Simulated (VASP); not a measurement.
**CsSnBr3 (space group Pm-3m): computed properties**

Method: LDA (Ceperley-Alder, Perdew-Zunger), VASP's LDA PAW potentials (set 64) (plane waves; VASP 6.6.1).

```
Item                                                                   Value
----------------------------------  ----------------------------------------
space group                                                      Pm-3m (221)
cell                                a = b = c = 5.6575 Å, α = β = γ = 90.00°
volume per atom                                                36.22 Å³/atom
band gap (over mesh and band path)  none (metal, semimetal or under 0.01 eV)
density                                                           4.51 g/cm³
optical Γ-point spectrum            19 (×3), 31 (×3), 55 (×3), 108 (×3) cm⁻¹
```

CsSnBr$_{3}$ is modelled in the cubic space group Pm-3m (No. 221), the cubic perovskite structure, Pearson symbol cP5. Cell: a = 5.657 Å, b = 5.657 Å, c = 5.657 Å, α = 90.00°, β = 90.00°, γ = 90.00°. Cs on 1a is surrounded by 12 Br at 4.000 Å (cuboctahedral). Sn on 1b sees 6 Br at 2.829 Å (octahedral). Br on 3c has 2 Sn at 2.829 Å and 4 Cs at 4.000 Å (octahedral). (Neighbours: up to the widest gap in distance over summed covalent radii, below 1.35, at either atom; cation-cation and far metal-metal contacts left out.)

Unless said otherwise, spin-orbit coupling is left out, though it shifts the bands of the heavy elements here.

The structure comes from a computed database's CsSnBr3 entry (Pm-3m); how it stands against other phases isn't given here. It was relaxed first, which changed the volume by -9 %. Symmetry was kept, so distortions that lower it aren't found.
